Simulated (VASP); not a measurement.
These are RPBE GGA, VASP's PBE PAW potentials (set 64) (plane waves; VASP 6.6.1) values and carry that method's errors.

VASP input:

### INCAR
```
SYSTEM  =  Mg3Sb2
PREC  =  Accurate; ENCUT  =  520; LREAL  =  .FALSE.
LASPH  =  .TRUE.; ICHARG  =  11
EDIFF  =  1E-7; NELM  =  100; ALGO  =  Normal
LMAXMIX  =  4
ISMEAR  =  0; SIGMA  =  0.05
GGA  =  RP
LWAVE  =  .FALSE.; LCHARG  =  .FALSE.; LORBIT  =  11
```

### KPOINTS
```
k-points along high-symmetry lines
10
Line-mode
Reciprocal
  0.000000   0.000000   0.000000 ! GAMMA
  0.500000  -0.000000   0.000000 ! M

  0.500000  -0.000000   0.000000 ! M
  0.333333   0.333333   0.000000 ! K

  0.333333   0.333333   0.000000 ! K
  0.000000   0.000000   0.000000 ! GAMMA

  0.000000   0.000000   0.000000 ! GAMMA
  0.000000   0.000000   0.500000 ! A

  0.000000   0.000000   0.500000 ! A
  0.500000  -0.000000   0.500000 ! L

  0.500000  -0.000000   0.500000 ! L
  0.333333   0.333333   0.500000 ! H

  0.333333   0.333333   0.500000 ! H
  0.000000   0.000000   0.500000 ! A

  0.500000  -0.000000   0.500000 ! L
  0.500000  -0.000000   0.000000 ! M

  0.333333   0.333333   0.500000 ! H
  0.333333   0.333333   0.000000 ! K
```

POSCAR:
```
Mg3Sb2
1
    2.3248014555    -4.0266744065     0.0000000000
    2.3248014555     4.0266744065     0.0000000000
    0.0000000000     0.0000000000     7.3264212236
Mg Sb
3 2
Direct
  0.0000000000   0.0000000000   0.0000000000
  0.3333330000   0.6666670000   0.6337663367
  0.6666670000   0.3333330000   0.3662336633
  0.3333330000   0.6666670000   0.2269570695
  0.6666670000   0.3333330000   0.7730429305
```

POTCAR, in this order: Mg Sb (PBE.64 set). Program: vasp_std. Read from the step before: CHGCAR.

The run wrote:

### OUTCAR
```
 ion  position               nearest neighbor table
   1  0.000  0.000  0.000-   4 3.16   5 3.16   5 3.16   4 3.16   5 3.16   4 3.16
   2  0.333  0.667  0.634-   5 2.87   5 2.87   5 2.87   4 2.98   3 3.32   3 3.32   3 3.32
   3  0.667  0.333  0.366-   4 2.87   4 2.87   4 2.87   5 2.98   2 3.32   2 3.32   2 3.32
   4  0.333  0.667  0.227-   3 2.87   3 2.87   3 2.87   2 2.98   1 3.16   1 3.16   1 3.16
   5  0.667  0.333  0.773-   2 2.87   2 2.87   2 2.87   3 2.98   1 3.16   1 3.16   1 3.16
  LATTYP: Found a hexagonal cell.
 ALAT       =     4.6496030565
 C/A-ratio  =     1.5757089658
 Subroutine PRICEL returns:
 Original cell was already a primitive cell.
 Subroutine GETGRP returns: Found 12 space group operations
The static configuration has the point symmetry D_3d.
The dynamic configuration has the point symmetry D_3d.
 Subroutine INISYM returns: Found 12 space group operations
   k-points           NKPTS =     90   k-points in BZ     NKDIM =     90   number of bands    NBANDS=     12
   number of dos      NEDOS =    301   number of ions     NIONS =      5
   total plane-waves  NPLWV =  69984
   dimension x,y,z NGX =    36 NGY =   36 NGZ =   54
   dimension x,y,z NGXF=    72 NGYF=   72 NGZF=  108
   ions per type =               3   2
   PREC   = accura    normal or accurate (medium, high low for compatibility)
   ISTART =      0    job   : 0-new  1-cont  2-samecut
   ICHARG =     11    charge: 1-file 2-atom 10-const
   ISPIN  =      1    spin polarized calculation?
   LNONCOLLINEAR =      F non collinear calculations
   LSORBIT =      F    spin-orbit coupling
   INIWAV =      1    electr: 0-lowe 1-rand  2-diag
   ENCUT  =  520.0 eV  38.22 Ry    6.18 a.u.   8.65  8.65 13.62*2*pi/ulx,y,z
   NELM   =    100;   NELMIN=  2; NELMDL= -5     # of ELM steps
   EDIFF  = 0.1E-06   stopping-criterion for ELM
   LREAL  =      F    real-space projection
   NLSPLINE    = F    spline interpolate recip. space projectors
   LMAXMIX     =    4 max onsite mixed and CHGCAR
   VOSKOWN=      0    Vosko Wilk Nusair interpolation
   EDIFFG = 0.1E-05   stopping-criterion for IOM
   NSW    =      0    number of steps for IOM
   NBLOCK =      1;   KBLOCK =      1    inner block; outer block
   IBRION =     -1    ionic relax: 0-MD 1-quasi-New 2-CG
   NFREE  =      0    steps in history (QN), initial steepest desc. (CG)
   ISIF   =      2    stress and relaxation
   ISYM   =      2    0-nonsym 1-usesym 2-fastsym
   TEIN   =    0.0    initial temperature
   TEBEG  =    0.0;   TEEND  =   0.0 temperature during run
   SMASS  =  -3.00    Nose mass-parameter (am)
   PSTRESS=    0.0 pullay stress
   NELECT =      16.0000    total number of electrons
   EFERMI =   0.00;   METHOD = LEGACY
   ISMEAR =     0;   SIGMA  =   0.05  broadening in eV -4-tet -1-fermi 0-gaus
   IALGO  =     38    algorithm
   LDIAG  =      T    sub-space diagonalisation (order eigenvalues)
   IMIX   =      4    mixing-type and parameters
     AMIX     =   0.40;   BMIX     =  1.00
     AMIX_MAG =   1.60;   BMIX_MAG =  1.00
     AMIN     =   0.10
   GGA     = RP    functional components
   VOSKOWN =     0    Vosko Wilk Nusair interpolation
   LHFCALC =     F    Hartree Fock is set to
   LHFONE  =     F    Hartree Fock one center treatment
   AEXX    =    0.0000 exact exchange contribution
   IVDW    =     0    specifies the selected vdW correction
   LEPSILON=     F    determine dielectric tensor
   LRPA    =     F    only Hartree local field effects (RPA)
  energy-cutoff  :      520.00
  volume of cell :      137.17
      direct lattice vectors                 reciprocal lattice vectors
     2.324801455 -4.026674406  0.000000000     0.215072130 -0.124171947  0.000000000
     2.324801455  4.026674406  0.000000000     0.215072130  0.124171947  0.000000000
     0.000000000  0.000000000  7.326421224     0.000000000  0.000000000  0.136492289
 k-point     1 :   0.0000 0.0000 0.0000  plane waves:    3681
 k-point     2 :   0.0556 0.0000 0.0000  plane waves:    3691
 k-point     3 :   0.1111 0.0000 0.0000  plane waves:    3695
 k-point     4 :   0.1667 0.0000 0.0000  plane waves:    3691
 k-point     5 :   0.2222 0.0000 0.0000  plane waves:    3695
 k-point     6 :   0.2778 0.0000 0.0000  plane waves:    3705
...
```

OSZICAR:
```
       N       E                     dE             d eps       ncg     rms          rms(c)
DAV:   1     0.482884611894E+02    0.48288E+02   -0.51548E+03  2160   0.996E+02
DAV:   2    -0.831526027332E+01   -0.56604E+02   -0.52601E+02  2616   0.133E+02
DAV:   3    -0.123650009520E+02   -0.40497E+01   -0.36921E+01  2804   0.357E+01
DAV:   4    -0.124559075779E+02   -0.90907E-01   -0.90396E-01  2520   0.543E+00
DAV:   5    -0.124572548211E+02   -0.13472E-02   -0.13470E-02  2600   0.836E-01
DAV:   6    -0.124572884565E+02   -0.33635E-04   -0.33634E-04  2564   0.123E-01
DAV:   7    -0.124572896295E+02   -0.11730E-05   -0.11729E-05  2592   0.220E-02
DAV:   8    -0.124572896786E+02   -0.49175E-07   -0.49373E-07  2412   0.406E-03
   1 F= -.12457290E+02 E0= -.12457284E+02  d E =-.105639E-04
```

OUTCAR:
```
 val. band max:        4.2254231135   @ k =   0.0000   0.0000   0.0000

 cond. band min:       4.4415565659   @ k =   0.5000   0.0000   0.3333



 k-point     1 :       0.0000    0.0000    0.0000
  band No.  band energies     occupation
      1      -5.8557      2.00000
      2      -4.6972      2.00000
      3      -0.4924      2.00000
      4       3.1332      2.00000
      5       3.1333      2.00000
      6       3.8079      2.00000
      7       3.8079      2.00000
      8       4.2254      1.99870
      9       5.1507      0.00000
     10       5.3534      0.00000
     11       7.2055      0.00000
     12       7.2055      0.00000

 k-point     2 :       0.0556    0.0000    0.0000
  band No.  band energies     occupation
      1      -5.8356      2.00000
      2      -4.6855      2.00000
      3      -0.4668      2.00000
      4       2.9019      2.00000
      5       3.0675      2.00000
      6       3.5553      2.00000
      7       3.8148      2.00000
      8       4.1984      1.99993
      9       5.4176      0.00000
     10       5.5575      0.00000
     11       7.0269      0.00000
     12       7.2529      0.00000

 k-point     3 :       0.1111    0.0000    0.0000
  band No.  band energies     occupation
      1      -5.7760      2.00000
      2      -4.6518      2.00000
      3      -0.3902      2.00000
      4       2.3887      2.00000
      5       2.9076      2.00000
      6       3.0682      2.00000
      7       3.8083      2.00000
      8       4.1130      2.00000
      9       5.8840      0.00000
     10       5.9133      0.00000
     11       6.8022      0.00000
     12       7.3862      0.00000

 k-point     4 :       0.1667    0.0000    0.0000
  band No.  band energies     occupation
      1      -5.6792      2.00000
      2      -4.6005      2.00000
      3      -0.2641      2.00000
      4       1.8038      2.00000
      5       2.5449      2.00000
      6       2.7106      2.00000
      7       3.7607      2.00000
...
```

The density is held fixed in this step, so its total energy and stress have no physical meaning. Unless said otherwise, spin-orbit coupling is left out, though it shifts the bands of the heavy elements here.

The compound is Mg3Sb2 in the a-la2o3 structure. It was relaxed first, which changed the volume by +5 %.
